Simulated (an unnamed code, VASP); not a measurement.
# Cross-check of PtSe2 between VASP and the unnamed code, part 2 of 2

Aim: how closely do two programs agree when they are given the same cell, functional and k mesh? The cell is generated by rule, not measured, and may not be a known phase. The cell is taken from a series of runs on this material, whose earlier steps may have relaxed, scaled, displaced or heated it; both programs get it as it stands.

VASP 6.6.1 and the unnamed code.

So far. Step 2 (VASP: single point, LDA, pair 1): The run ends at a pressure of 0.11 GPa, with forces up to 0.30 eV/Å. Step 3 (unnamed code: single point, LDA, pair 1): The run ends at a pressure of -0.15 GPa, with forces up to 0.30 eV/Å.

## (5) VASP: single point, LDA, pair 2

Level of this step: LDA; plane waves and PAW (Pt, Se); invented cell (VASP).

A single point takes one fixed geometry, so differences don't come from the geometry; what else differs is listed under the comparison.

File INCAR:

```
SYSTEM = PtSe2
PREC = Accurate
ENCUT = 500
EDIFF = 1E-06
NELM = 120
ISMEAR = 1
SIGMA = 0.2
LREAL = .FALSE.
ALGO = Normal
GGA = PW92
NBANDS = 56
LASPH = .TRUE.
LORBIT = 11
LWAVE = .FALSE.
LCHARG = .FALSE.
ISIF = 2
GGA_COMPAT = .FALSE.
KPAR = 2
```

File POSCAR:

```
PtSe2
1.0
    0.0000000000      0.0000000000      3.9630057640
    5.6340289577      0.0000000000      0.0000000000
    0.0000000000     11.2680579154      0.0000000000
Pt Se
4 8
Direct
    1.0000000000      0.9930443412      0.9968820234
    1.0000000000      0.0069556588      0.5031179766
    0.5000000000      0.4930443412      0.2531179766
    0.5000000000      0.5069556588      0.7468820234
    1.0000000000      0.3266530180      0.1457725925
    1.0000000000      0.2930898300      0.6640988314
    1.0000000000      0.7040836328      0.3384400859
    1.0000000000      0.6761735193      0.8516884901
    0.5000000000      0.8266530180      0.1042274075
    0.5000000000      0.7930898300      0.5859011686
    0.5000000000      0.1761735193      0.3983115099
    0.5000000000      0.2040836328      0.9115599141
```

File KPOINTS:

```
Automatic mesh
0
Gamma
10 6 4
0 0 0
```

The projector-augmented-wave data sets are Pt and Se (LDA family, release 64).

On the command line:

```bash
$ mpirun -np 2 vasp_std
```

Numbers of over 12 decimals in the logs are rounded to 6 here.

Log:

```text
[banner, memory and clock lines left out]
running    2 mpi-ranks, on    1 nodes
[...]
[... a notice as in an earlier step ...]

 LDA part: xc-table for (Slater(with rela. corr.)+PW92), standard interpolation
 POSCAR, INCAR and KPOINTS ok, starting setup
[...]
entering main loop
       N       E                     dE             d eps       ncg     rms          rms(c)
DAV:   1     0.504466821912E+03    0.50447E+03   -0.38933E+04  8064   0.136E+03
DAV:   2    -0.302275721353E+02   -0.53469E+03   -0.51608E+03  9464   0.261E+02
DAV:   3    -0.675747047267E+02   -0.37347E+02   -0.36046E+02  9592   0.660E+01
DAV:   4    -0.683637562124E+02   -0.78905E+00   -0.78498E+00  9320   0.102E+01
[...]
DAV:  13    -0.644476185081E+02    0.61763E-04   -0.35387E-04  9000   0.752E-02    0.265E-02
DAV:  14    -0.644476167736E+02    0.17345E-05   -0.54495E-05  9064   0.362E-02    0.129E-02
DAV:  15    -0.644476161684E+02    0.60521E-06   -0.48519E-06  7080   0.883E-03
   1 F= -.64447616E+02 E0= -.64445346E+02  d E =-.681158E-02
```

From OUTCAR (step 5):

```text
  Total        0.1526193      0.4201937     -1.3167797      0.0000000      0.0000000      0.0000000
  in kB        0.9719125      2.6758837     -8.3855367      0.0000000      0.0000000      0.0000000
  external PRESSURE =      -1.5792469 kB  Pullay stress =       0.0000000 kB

 POSITION                                       TOTAL-FORCE (eV/Angst)
 -----------------------------------------------------------------------------------
      5.59484     11.23292      0.00000        -0.161638     -0.099032      0.000000
      0.03919      5.66916      0.00000         0.299044      0.244004      0.000000
      2.77783      2.85215      1.98150        -0.161638      0.099032      0.000000
      2.85620      8.41591      1.98150         0.299044     -0.244004      0.000000
      1.84037      1.64257      0.00000         0.286578     -0.247832      0.000000
      1.65128      7.48310      0.00000        -0.252645      0.388839      0.000000
      3.96683      3.81356      0.00000         0.166932     -0.182415      0.000000
      3.80958      9.59688      0.00000        -0.338271      0.181970      0.000000
      4.65739      1.17444      1.98150         0.286578      0.247832      0.000000
      4.46829      6.60197      1.98150        -0.252645     -0.388839      0.000000
      0.99257      4.48820      1.98150        -0.338271     -0.181970      0.000000
      1.14981     10.27151      1.98150         0.166932      0.182415      0.000000
 -----------------------------------------------------------------------------------
    total drift:                               -0.000082     -0.000000      0.000000

  FREE ENERGIE OF THE ION-ELECTRON SYSTEM (eV)
  ---------------------------------------------------
  free  energy   TOTEN  =       -64.4476161684 eV

  energy  without entropy=      -64.4408045857  energy(sigma->0) =      -64.44534564

[... 2 parts as in an earlier step ...]

[... 1 further part left out ...]
[key lines of the parts left out:]
E-fermi :   5.5214
```

The run ends at a pressure of -0.16 GPa, with forces up to 0.46 eV/Å.

## (6) the unnamed code: single point, LDA, pair 2

The same cell, functional (in two slightly different forms), mesh and smearing now go to the unnamed code, which takes its cutoff from its data sets.

The cell is taken from a series of runs on this material, whose earlier steps may have relaxed, scaled, displaced or heated it; both programs get it as it stands.

File input.yaml:

```yaml
crystal:
  lattice:
    - [0.0, 0.0, 3.963005764]
    - [5.6340289577, 0.0, 0.0]
    - [0.0, 11.2680579154, 0.0]
  atoms:
    - { symbol: Pt, position: [0.0, -0.0069556588, -0.0031179766] }
    - { symbol: Pt, position: [0.0, 0.0069556588, 0.5031179766] }
    - { symbol: Pt, position: [0.5, 0.4930443412, 0.2531179766] }
    - { symbol: Pt, position: [0.5, 0.5069556588, 0.7468820234] }
    - { symbol: Se, position: [0.0, 0.326653018, 0.1457725925] }
    - { symbol: Se, position: [0.0, 0.29308983, 0.6640988314] }
    - { symbol: Se, position: [0.0, 0.7040836328, 0.3384400859] }
    - { symbol: Se, position: [0.0, 0.6761735193, 0.8516884901] }
    - { symbol: Se, position: [0.5, 0.826653018, 0.1042274075] }
    - { symbol: Se, position: [0.5, 0.79308983, 0.5859011686] }
    - { symbol: Se, position: [0.5, 0.1761735193, 0.3983115099] }
    - { symbol: Se, position: [0.5, 0.2040836328, 0.9115599141] }
kpoints:
  mp_grid: { grid: [10, 6, 4] }
hamiltonian:
  xc: lda
scf:
  occupations: { method: methfessel_paxton, width: 0.2 }
output:
  forces: true
  stress: true
  eigenvalues: true
```

On the command line:

```bash
$ dft run input.yaml --threads 8 --pin off --max-ram 14336MiB --backend cpu --events-out ev --progress --plain --runs-dir out
```

Log:

```text
[...]
Crystal: 12 atoms, lattice volume = 251.590 Å³
Basis set: ecut = 420 eV, 4919 PW (Γ)
Bands: 120, of which v1, the nominal top of the filled ones, is band 100 counted from 1 (99 counted from 0)
Symmetry: 4 space group operations
[...]
k-points: 72 of 240 (time reversal used)
[...]
k-point 0: bands = [... 96 lower, 11.0309, 11.1886, 12.0493, 12.1066, 12.2692, 13.7850, 13.8559, 13.9131, ... 16 higher]
  k-point 1: bands = [... 96 lower, 11.0581, 11.3895, 11.6839, 12.1362, 12.3062, 13.4137, 13.7857, 13.9866, ... 16 higher]
  k-point 2: bands = [... 96 lower, 11.0493, 11.1532, 11.7005, 11.8889, 12.6419, 12.9834, 13.8410, 13.9847, ... 16 higher]
  k-point 71: bands = [... 96 lower, 11.1512, 11.1512, 11.3019, 11.3019, 11.8029, 11.8029, 11.8799, 11.8799, ... 16 higher]
[key lines of the parts left out:]
SCF converged after 8 iterations
Free energy (F): -92047.189496 eV
Fermi energy:    11.778962 eV
P = ⅓ Tr σ = -0.4173 GPa (-4.173 kbar)
```

The job ended after 51 s (8 threads of Arm Neoverse N1, shared host; peak memory 2.2 GiB).

The run ends at a pressure of -0.42 GPa, with forces up to 0.47 eV/Å.

## (7) Differences

What differs besides the data sets and the points named for the pairs above, as far as they apply: the data sets hold 200 valence electrons in the unnamed code (on its default PAW (the set named soft_2) files) and 88 in VASP. Total energies have different zeros and are not compared.

The two programs side by side:

| quantity | unnamed code | VASP | difference |
| --- | --- | --- | --- |
| pressure (GPa) | -0.42 | -0.16 | -0.26 |

Forces on 8 of the 12 atoms, those with the largest forces and the largest differences (eV/Å; atoms numbered as in POSCAR):

| atom | unnamed code x, y, z | VASP x, y, z |
| --- | --- | --- |
| Pt2 | 0.306, 0.252, 0.000 | 0.299, 0.244, 0.000 |
| Pt4 | 0.306, -0.252, 0.000 | 0.299, -0.244, 0.000 |
| Se5 | 0.293, -0.244, 0.000 | 0.287, -0.248, 0.000 |
| Se6 | -0.253, 0.393, 0.000 | -0.253, 0.389, 0.000 |
| Se8 | -0.343, 0.183, 0.000 | -0.338, 0.182, 0.000 |
| Se10 | -0.253, -0.393, 0.000 | -0.253, -0.389, 0.000 |
| Se11 | -0.343, -0.183, 0.000 | -0.338, -0.182, 0.000 |
| Se12 | 0.163, 0.190, 0.000 | 0.167, 0.182, 0.000 |

The forces differ by 4.3 meV/Å r.m.s., which is 2.1 % of the r.m.s. force of 0.204 eV/Å (both taken over all components).

## (8) Outcome

- r.m.s. force difference (single point, LDA, pair 1): 3.6 meV/Å
- r.m.s. force difference (single point, LDA, pair 2): 2.1 % of the r.m.s. force

In words: The r.m.s. force difference is 2.1 % of the r.m.s. force (single point, LDA, pair 2), within the 3 % picked in this series as the mark of a large difference. The data sets hold unlike numbers of valence electrons (200 in the unnamed code and 88 in VASP), so part of the differences may come from the potentials. Such differences can come from data sets, numerical settings and the points named under the comparisons, not from the functional's error against experiment.

[Lines on the potential files, build, host, timing and source positions are cut from VASP's logs without a mark.]

[Logs are printed without paths, hosts, clocks, repeated set-up lines and the standing remarks that a program may print on its own settings, such as how far it seeks lower states.]

[Hosts, paths, dates, database ids (printed as entryN), source tags and the programs' standing remarks are cut or masked in the printed files.]

[VASP runs that did not converge can be left out without a line of their own.]
